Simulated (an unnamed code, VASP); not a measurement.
**Cross-check of SnO between VASP and the unnamed code**

One calculation is typed for both programs; each brings its own data sets. How far apart do they land? The cell is generated by rule, not measured, and may not be a known phase. The two relaxations start from unlike cells of this crystal (the structure described is the unnamed code's start), so only their ends are compared.

Program: the unnamed code. Level of theory: plane waves, with VASP 6.6.1 beside it; PBEsol. Results are calculated unless marked as measured.

The structure was built from a prototype and need not be the compound's stable phase.

**1. Starting point**

Symmetry: P2/m, No. 10, monoclinic system. The conventional cell has a = 4.357 Å, b = 3.081 Å, c = 4.357 Å, α = 90.00°, β = 90.00°, γ = 90.00°. Sn has 4 O at 2.43 to 2.55 Å nearest. Nearest to O lie 4 Sn at 2.43 to 2.55 Å and 1 O at 2.48 Å. Farther neighbours and most contacts between anions are not listed.

**2. VASP: relaxation of cell and atoms, PBEsol**

The relaxed volume is the usual yardstick between codes: in a stiff, nearly cubic crystal its relative difference is about their pressure difference at one cell divided by the bulk modulus.

Lines of VASP's logs that name or quote its potential files are left out.

Input file INCAR:

```
SYSTEM = SnO
PREC = Accurate
ENCUT = 600
EDIFF = 1E-07
NELM = 120
ISMEAR = 1
SIGMA = 0.15
LREAL = .FALSE.
ALGO = Normal
GGA = PS
NBANDS = 26
LORBIT = 11
LWAVE = .FALSE.
LCHARG = .FALSE.
ISIF = 3
IBRION = 2
NSW = 80
EDIFFG = -0.005
LASPH = .TRUE.
GGA_COMPAT = .FALSE.
NELMIN = 4
KPAR = 2
```

Input file POSCAR:

```
SnO
1.0
   -2.9213276370      0.0000000000      0.0000000000
    0.0000000000     -3.1716001058     -3.1513793763
    0.0000000000     -3.5673973998      3.5832164061
Sn O
2 2
Direct
    0.0000000000      0.9998305227      0.9644927732
    0.0000000000      0.5001694773      0.5355072268
    0.5000000000      0.0002454190      0.6268860924
    0.5000000000      0.4997545810      0.8731139076
```

Input file KPOINTS:

```
Automatic mesh
0
Gamma
12 8 8
0 0 0
```

Potentials, in the order of the species: Sn_d and O (PBE family, release 64).

Started as:

```console
$ mpirun -np 2 vasp_std
```

Numbers of over 12 decimals in the logs are rounded to 6 here.

Output:

```text
[banner, memory and clock lines left out]
running    2 mpi-ranks, on    1 nodes
 distrk:  each k-point on    1 cores,    2 groups
 distr:  one band on    1 cores,    1 groups

 POSCAR found type information on POSCAR SnO
 POSCAR found :  2 types and       4 ions
|                                                                             |
|               ----> ADVICE to this user running VASP <----                  |
|                                                                             |
|     You enforced a specific xc type in the INCAR file but a different       |
|     [... a line on the potential file left out ...]
|     I HOPE YOU KNOW WHAT YOU ARE DOING!                                     |
|                                                                             |

 LDA part: xc-table for (Slater+PW92), standard interpolation
 POSCAR, INCAR and KPOINTS ok, starting setup
 FFT: planning ... GRIDC
 FFT: planning ... GRID_SOFT
 FFT: planning ... GRID
 WAVECAR not read
 entering main loop
       N       E                     dE             d eps       ncg     rms          rms(c)
DAV:   1     0.439709141464E+03    0.43971E+03   -0.21776E+04 12500   0.263E+03
DAV:   2     0.405757491807E+02   -0.39913E+03   -0.38777E+03 13120   0.586E+02
DAV:   3    -0.222714361573E+02   -0.62847E+02   -0.61445E+02 14680   0.198E+02
DAV:   4    -0.252310002448E+02   -0.29596E+01   -0.29448E+01 13892   0.454E+01
DAV:   5    -0.253088953665E+02   -0.77895E-01   -0.77833E-01 14674   0.773E+00    0.106E+01
DAV:   6    -0.221780062187E+02    0.31309E+01   -0.20651E+01 19858   0.532E+01    0.588E+00
DAV:   7    -0.219456731918E+02    0.23233E+00   -0.26541E+00 14956   0.103E+01    0.230E+00
DAV:   8    -0.219023761526E+02    0.43297E-01   -0.34233E-01 13190   0.388E+00    0.661E-01
DAV:   9    -0.218922325243E+02    0.10144E-01   -0.34635E-02 20442   0.173E+00    0.202E-01
DAV:  10    -0.218928429360E+02   -0.61041E-03   -0.60633E-03 15802   0.801E-01    0.103E-01
DAV:  11    -0.218927095211E+02    0.13341E-03   -0.13292E-03 18556   0.277E-01    0.266E-02
DAV:  12    -0.218927064184E+02    0.31027E-05   -0.11720E-04 13088   0.831E-02    0.158E-02
DAV:  13    -0.218927052731E+02    0.11453E-05   -0.16860E-05 13434   0.288E-02    0.376E-03
DAV:  14    -0.218927050579E+02    0.21521E-06   -0.76525E-07 15632   0.753E-03    0.844E-04
DAV:  15    -0.218927050674E+02   -0.95242E-08   -0.87748E-08  6706   0.223E-03
   1 F= -.21892705E+02 E0= -.21892809E+02  d E =-.218927E+02
[... from here on, the cycles between the ionic steps are left out ...]
   2 F= -.21892787E+02 E0= -.21892889E+02  d E =-.820707E-04
   3 F= -.21892820E+02 E0= -.21892919E+02  d E =-.115427E-03
   5 F= -.21892859E+02 E0= -.21892957E+02  d E =-.305637E-04
   6 F= -.21892951E+02 E0= -.21893048E+02  d E =-.123115E-03
   7 F= -.21893093E+02 E0= -.21893186E+02  d E =-.264578E-03
   8 F= -.21893176E+02 E0= -.21893264E+02  d E =-.347453E-03
   9 F= -.21893242E+02 E0= -.21893331E+02  d E =-.662033E-04
  10 F= -.21893251E+02 E0= -.21893340E+02  d E =-.755170E-04
  11 F= -.21893240E+02 E0= -.21893329E+02  d E =-.639154E-04
  12 F= -.21893252E+02 E0= -.21893341E+02  d E =-.763391E-04
  13 F= -.21893252E+02 E0= -.21893341E+02  d E =-.764077E-04
  14 F= -.21893261E+02 E0= -.21893349E+02  d E =-.845717E-05
 ZBRENT: can't locate minimum, use default step
 trial-energy change:   -0.000008  1 .order   -0.000008   -0.000010   -0.000007
 step:   2.7465(harm=  2.7740)  dis= 0.00101  next Energy=   -21.893271 (dE=-0.192E-04)
 bond charge predicted
       N       E                     dE             d eps       ncg     rms          rms(c)
DAV:   1    -0.218932507147E+02    0.99541E-05   -0.13950E-02 12668   0.835E-01    0.291E-02
DAV:   2    -0.218932764094E+02   -0.25695E-04   -0.38269E-04 13834   0.159E-01    0.137E-02
DAV:   3    -0.218932732793E+02    0.31301E-05   -0.17403E-05 18534   0.432E-02    0.837E-03
DAV:   4    -0.218932722396E+02    0.10397E-05   -0.33213E-06 18294   0.221E-02    0.266E-03
DAV:   5    -0.218932721118E+02    0.12779E-06   -0.39967E-07 11472   0.558E-03    0.115E-03
DAV:   6    -0.218932720231E+02    0.88746E-07   -0.38354E-08  6282   0.228E-03
  15 F= -.21893272E+02 E0= -.21893360E+02  d E =-.198447E-04
 curvature:  -1.39 expect dE=-0.308E-05 dE for cont linesearch -0.813E-08
 trial: gam= 0.13958 g(F)=  0.699E-06 g(S)=  0.152E-05 ort = 0.285E-06 (trialstep = 0.110E+01)
 search vector abs. value=  0.257E-05
 reached required accuracy - stopping structural energy minimisation
```

Parts of OUTCAR (step 2):

```text
ion  position               nearest neighbor table
   1  0.000  1.000  0.964-   3 2.25   3 2.25   4 2.71   4 2.71   4 2.71   4 2.71   2 3.11   2 3.12
                             2 3.65   2 3.65
   2  0.000  0.500  0.536-   4 2.25   4 2.25   3 2.71   3 2.71   3 2.71   3 2.71   1 3.11   1 3.12
                             1 3.65   1 3.65
   3  0.500  0.000  0.627-   1 2.25   1 2.25   2 2.71   2 2.71   2 2.71   2 2.71
   4  0.500  0.500  0.873-   2 2.25   2 2.25   1 2.71   1 2.71   1 2.71   1 2.71

  LATTYP: Found a simple monoclinic cell.
 ALAT       =     4.4710445317
 B/A-ratio  =     0.6533881773
 C/A-ratio  =     1.1308900747
 COS(beta)  =    -0.0009857089

 Subroutine GETGRP returns: Found  4 space group operations
 (whereof  2 operations were pure point group operations)

The static configuration has the point symmetry C_1h.
 The point group associated with its full space group is C_2h.

 Found    238 irreducible k-points:

   k-points           NKPTS =    238   k-points in BZ     NKDIM =    238   number of bands    NBANDS=     26

   dimension x,y,z NGX =    24 NGY =   36 NGZ =   40
   dimension x,y,z NGXF=    48 NGYF=   72 NGZF=   80

   ENCUT  =  600.0 eV  44.10 Ry    6.64 a.u.   5.83  8.93 10.10*2*pi/ulx,y,z

   NELECT =      40.0000    total number of electrons

 k-points in reciprocal lattice and weights: Automatic mesh
   0.00000000  0.00000000  0.00000000       0.001
   0.08333333  0.00000000  0.00000000       0.003
   0.16666667  0.00000000  0.00000000       0.003
   0.25000000  0.00000000  0.00000000       0.003
   0.33333333  0.00000000  0.00000000       0.003
   0.41666667  0.00000000  0.00000000       0.003
   0.50000000  0.00000000  0.00000000       0.001
   0.00000000  0.12500000  0.00000000       0.003
   0.08333333  0.12500000  0.00000000       0.005
[...]
0.41666667  0.50000000  0.50000000       0.003
   0.50000000  0.50000000  0.50000000       0.001

 average (electrostatic) potential at core
       1 -99.7029       2 -99.7029       3 -67.9666       4 -67.9666

 E-fermi :   6.9398

 k-point     1 :       0.0000    0.0000    0.0000
  band No.  band energies     occupation
    ...
     16       2.2960      2.00000
     17       4.2658      2.00000
     18       4.8355      2.00000
     19       5.2623      2.00000
     20       5.8311      2.00000
     21       9.3079     -0.00000
     22      10.2926      0.00000
     23      12.4248      0.00000
     24      14.4886      0.00000
     25      15.2671      0.00000
    ...

 k-point     2 :       0.0833    0.0000    0.0000
  band No.  band energies     occupation
    ...
     16       2.3455      2.00000
     17       4.0938      2.00000
     18       4.8919      2.00000
     19       5.0684      2.00000
     20       5.8853      2.00000
     21       9.5056     -0.00000
     22      10.2235      0.00000
     23      12.4779      0.00000
     24      14.4760      0.00000
     25      15.0882      0.00000
    ...

 k-point     3 :       0.1667    0.0000    0.0000
  band No.  band energies     occupation
    ...
     16       2.5239      2.00000
     17       3.7817      2.00000
     18       4.5812      2.00000
     19       5.0488      2.00000
     20       6.0138      2.00000
     21       9.9231     -0.00000
     22       9.9785      0.00000
     23      12.6272      0.00000
     24      13.1943      0.00000
     25      13.7020      0.00000
    ...

  Total        0.0060606      0.0092978     -0.0017024      0.0000000     -0.0002724      0.0000000
  in kB        0.1465802      0.2248728     -0.0411724      0.0000000     -0.0065871      0.0000000
  external PRESSURE =       0.1100935 kB  Pullay stress =       0.0000000 kB

  energy-cutoff  :      600.00
  volume of cell :       66.25
      direct lattice vectors                 reciprocal lattice vectors
    -2.916886472  0.000000000  0.000000000    -0.342831307  0.000000000  0.000000000
     0.000000000 -3.148193344 -3.132026559     0.000000000 -0.159682483 -0.158775368
     0.000000000 -3.605929774  3.626531160     0.000000000 -0.137908584  0.138620436

 POSITION                                       TOTAL-FORCE (eV/Angst)
 -----------------------------------------------------------------------------------
      0.00000     -6.62205      0.36188         0.000000     -0.001880     -0.000053
      0.00000     -3.50913      0.37987         0.000000      0.001880      0.000053
     -1.45844     -5.41049     -0.85655         0.000000      0.001914     -0.000221
     -1.45844     -4.72069      1.59831         0.000000     -0.001914      0.000221
 -----------------------------------------------------------------------------------
    total drift:                               -0.000000      0.000000      0.000000

  FREE ENERGIE OF THE ION-ELECTRON SYSTEM (eV)
  ---------------------------------------------------
  free  energy   TOTEN  =       -21.8932720231 eV

  energy  without entropy=      -21.8935360306  energy(sigma->0) =      -21.89336003

 reached required accuracy - stopping structural energy minimisation

 total charge
# of ion       s       p       d       tot
------------------------------------------
    1        1.321   0.740  10.051  12.111
    2        1.321   0.740  10.051  12.111
    3        1.581   3.314   0.000   4.895
    4        1.581   3.314   0.000   4.895
--------------------------------------------------
tot          5.803   8.108  20.102  34.013

[... 3 further parts left out ...]
```

The run keeps the 4 symmetry operations of its start, so it cannot find a distortion of lower symmetry.

(Part 1 of 2 ends here.)

[Lines on the potential files, build, host, timing and source positions are cut from VASP's logs without a mark.]

[Logs are printed without paths, hosts, clocks, repeated set-up lines and the standing remarks that a program may print on its own settings, such as how far it seeks lower states.]

[Hosts, paths, dates, database ids (printed as entryN), source tags and the programs' standing remarks are cut or masked in the printed files.]

[VASP runs that did not converge can be left out without a line of their own.]
